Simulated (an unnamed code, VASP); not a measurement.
# Cross-check of Pt36C (C/Pt(111)) between VASP and the unnamed code, part 2 of 2

Aim: how closely do two programs agree when they are given the same cell, functional and k mesh? Of the first pair: The structure shown is the start of the unnamed-code relaxation below; VASP solves that cell, so the two are compared at the walk's first step.

VASP 6.6.1 and the unnamed code.

So far. Step 4 (Differences): The forces differ by 9.2 meV/Å r.m.s., which is 1.8 % of the r.m.s. force of 0.514 eV/Å (both taken over all components). Where the cell holds vacuum, a pressure given here is an average over it and none of the material. Step 5 (unnamed code: relaxation, PBE): This is the run of step 2 again, met here at its other cell.

### Step 6. VASP: single point, PBE, relaxed atoms in a fixed cell, pair 2

Level of this step: PBE; plane waves and PAW (Pt, C) (VASP).

The same cell, functional, mesh and smearing now go to VASP, with its own data sets.

Input file INCAR:

```
SYSTEM = Pt36C
PREC = Accurate
ENCUT = 520
EDIFF = 1E-06
NELM = 120
ISMEAR = -1
SIGMA = 0.1
LREAL = Auto
ALGO = Normal
GGA = PE
NBANDS = 212
LASPH = .TRUE.
LORBIT = 11
LWAVE = .FALSE.
LCHARG = .FALSE.
ISIF = 2
LDIPOL = .TRUE.
IDIPOL = 3
DIPOL = 0.5 0.5 0.476
LVHAR = .TRUE.
GGA_COMPAT = .FALSE.
NELMDL = -8
KPAR = 4
```

Input file POSCAR:

```
Pt36C
1.0
    8.3155757468      0.0000000001      0.0000000000
    4.1577878733      7.2014998438      0.0000000000
    0.0000000000      0.0000000000     26.3905219343
Pt C
36 1
Direct
    1.0000000000      0.0000000000      0.3410315272
    0.1111111111      0.1111111111      0.4267900833
    0.2215575656      0.2215575656      0.5148679852
    0.9929852831      0.9929852831      0.6081635434
    1.0000000000      0.3333333333      0.3410315272
    0.1111111111      0.4444444444      0.4267900833
    0.2217717953      0.5557807690      0.5137167112
    0.9929852831      0.3473627671      0.6081635434
    1.0000000000      0.6666666667      0.3410315272
    0.1111111111      0.7777777778      0.4267900833
    0.2215575656      0.8902182021      0.5148679852
    0.0007705949      0.6662813692      0.6032298246
    0.3333333333      0.0000000000      0.3410315272
    0.4444444444      0.1111111111      0.4267900833
    0.5557807690      0.2217717953      0.5137167112
    0.3473627671      0.9929852831      0.6081635434
    0.3333333333      0.3333333333      0.3410315272
    0.4444444444      0.4444444444      0.4267900833
    0.5557807690      0.5557807690      0.5137167112
    0.3354155344      0.3354155344      0.6018721348
    0.3333333333      0.6666666667      0.3410315272
    0.4444444444      0.7777777778      0.4267900833
    0.5538010274      0.8897661529      0.5152691566
    0.3354155344      0.6625022645      0.6018721348
    0.6666666667      1.0000000000      0.3410315272
    0.7777777778      0.1111111111      0.4267900833
    0.8902182021      0.2215575656      0.5148679852
    0.6662813692      0.0007705949      0.6032298246
    0.6666666667      0.3333333333      0.3410315272
    0.7777777778      0.4444444444      0.4267900833
    0.8897661529      0.5538010274      0.5152691566
    0.6625022645      0.3354155344      0.6018721348
    0.6666666667      0.6666666667      0.3410315272
    0.7777777778      0.7777777778      0.4267900833
    0.8897661529      0.8897661529      0.5152691566
    0.6662813692      0.6662813692      0.6032298246
    0.1111111111      0.1111111111      0.6404406098
```

Input file KPOINTS:

```
Automatic mesh
0
Gamma
4 4 1
0 0 0
```

The projector-augmented-wave data sets are Pt and C (PBE family, release 64).

Launch:

```sh
$ mpirun -np 4 vasp_std
```

The program printed:

```text
[... set-up lines as in an earlier step ...]
 entering main loop
       N       E                     dE             d eps       ncg     rms          rms(c)
DAV:   1     0.258026599627E+04    0.25803E+04   -0.16004E+05  1704   0.146E+03
DAV:   2    -0.161733485126E+02   -0.25964E+04   -0.24205E+04  2016   0.296E+02
DAV:   3    -0.220534964003E+03   -0.20436E+03   -0.18527E+03  1976   0.748E+01
DAV:   4    -0.233557645600E+03   -0.13023E+02   -0.11873E+02  2392   0.165E+01
[...]
DAV:  43    -0.218459991131E+03   -0.51003E-05   -0.17949E-07   980   0.117E-03    0.826E-04
DAV:  44    -0.218459993239E+03   -0.21077E-05   -0.10265E-07  1000   0.512E-04    0.771E-04
DAV:  45    -0.218459993963E+03   -0.72388E-06   -0.22930E-08   884   0.353E-04
   1 F= -.21845999E+03 E0= -.21751067E+03  d E =-.189866E+01
```

Hardware: 4 MPI ranks of AMD EPYC 9R45 (Zen 5), shared host.

Parts of OUTCAR (step 6):

```text
  Total      -10.0900001    -10.0900001      8.3505246      0.0000000      0.0000000      0.0000000
  in kB      -10.2291252    -10.2291252      8.4656651      0.0000000      0.0000000      0.0000000
  external PRESSURE =      -3.9975284 kB  Pullay stress =       0.0000000 kB

 POSITION                                       TOTAL-FORCE (eV/Angst)
 -----------------------------------------------------------------------------------
      0.00000      0.00000      9.00000         0.003000      0.001732     -0.460957
      1.38593      0.80017     11.26321         0.000000     -0.000000      0.643765
      2.76357      1.59555     13.58763         0.001370      0.000791     -0.001581
     12.38587      7.15098     16.04975        -0.101985     -0.058881     -0.077681
      1.38593      2.40050      9.00000         0.000000     -0.003464     -0.460957
      2.77186      3.20067     11.26321        -0.059103      0.042076      0.482290
      4.15498      4.00246     13.55725        -0.001268      0.000732      0.003156
      9.70151      2.50153     16.04975        -0.000000      0.117762     -0.077681
      2.77186      4.80100      9.00000        -0.011062      0.006387     -0.468529
      4.15779      5.60117     11.26321        -0.065990      0.030147      0.482290
      5.54372      6.41091     13.58763         0.000000     -0.001582     -0.001581
      2.77666      4.79823     15.91955         0.002834     -0.001636     -0.013959
      2.77186      0.00000      9.00000        -0.003000      0.001732     -0.460957
      4.15779      0.80017     11.26321         0.006887     -0.072223      0.482290
[...]
-----------------------------------------------------------------------------------
    total drift:                               -0.000018     -0.000010     -0.002884

  FREE ENERGIE OF THE ION-ELECTRON SYSTEM (eV)
  ---------------------------------------------------
  free  energy   TOTEN  =      -218.4599939627 eV

  energy  without entropy=     -216.5613368915  energy(sigma->0) =     -217.51066543

[... 2 parts as in an earlier step ...]

[... 1 further part left out ...]
[key lines of the parts left out:]
E-fermi :   0.1505
```

### Step 7. Differences

What differs besides the data sets and the points named for the pairs above, as far as they apply: the data sets hold 652 valence electrons in the unnamed code (on its PAW soft_1 files) and 364 in VASP. Total energies have different zeros and are not compared.

Both answers:

| quantity | unnamed code | VASP | difference |
| --- | --- | --- | --- |
| work function, lower of the two faces (eV) | 5.68 | 5.68 | 0.00 |
| work function, higher of the two faces (eV) | 5.69 | 5.70 | -0.01 |

Forces on 10 of the 37 atoms, those with the largest forces and the largest differences (eV/Å; atoms numbered as in POSCAR):

```csv
atom,"unnamed code x, y, z","VASP x, y, z"
Pt2,"0.000, 0.000, 0.649","0.000, 0.000, 0.644"
Pt4,"-0.003, -0.002, -0.011","-0.102, -0.059, -0.078"
Pt10,"-0.066, 0.029, 0.486","-0.066, 0.030, 0.482"
Pt16,"0.003, -0.002, -0.011","0.102, -0.059, -0.078"
Pt17,"0.006, 0.003, -0.495","0.006, 0.003, -0.475"
Pt21,"0.000, -0.007, -0.495","0.000, -0.007, -0.475"
Pt22,"0.066, 0.029, 0.486","0.066, 0.030, 0.482"
Pt29,"-0.006, 0.003, -0.495","-0.006, 0.003, -0.475"
Pt30,"0.058, 0.043, 0.486","0.059, 0.042, 0.482"
C37,"0.000, 0.000, 0.007","0.000, 0.000, 0.154"
```

The forces differ by 27 meV/Å r.m.s., which is 13.8 % of the r.m.s. force of 0.196 eV/Å (both taken over all components). Where the cell holds vacuum, a pressure given here is an average over it and none of the material.

### Step 8. What came out

| Property | Result |
| --- | --- |
| r.m.s. force difference (single point, PBE, start cell, pair 1) | 1.8 % of the r.m.s. force |
| r.m.s. force difference (single point, PBE, relaxed atoms in a fixed cell, pair 2) | 27 meV/Å |

In words: The r.m.s. force difference is 27 meV/Å (single point, PBE, relaxed atoms in a fixed cell, pair 2), beyond the 12 meV/Å picked in this series as the mark of a large difference. The data sets hold unlike numbers of valence electrons (652 in the unnamed code and 364 in VASP), so part of the differences may come from the potentials. What causes the difference of the single point, PBE, relaxed atoms in a fixed cell, pair 2 pair stays open here. Such differences can come from data sets, numerical settings and the points named under the comparisons, not from the functional's error against experiment.

[Lines on the potential files, build, host, timing and source positions are cut from VASP's logs without a mark.]

[Logs are printed without paths, hosts, clocks, repeated set-up lines and the standing remarks that a program may print on its own settings, such as how far it seeks lower states.]

[Hosts, paths, dates, database ids (printed as entryN), source tags and the programs' standing remarks are cut or masked in the printed files.]

[VASP runs that did not converge can be left out without a line of their own.]
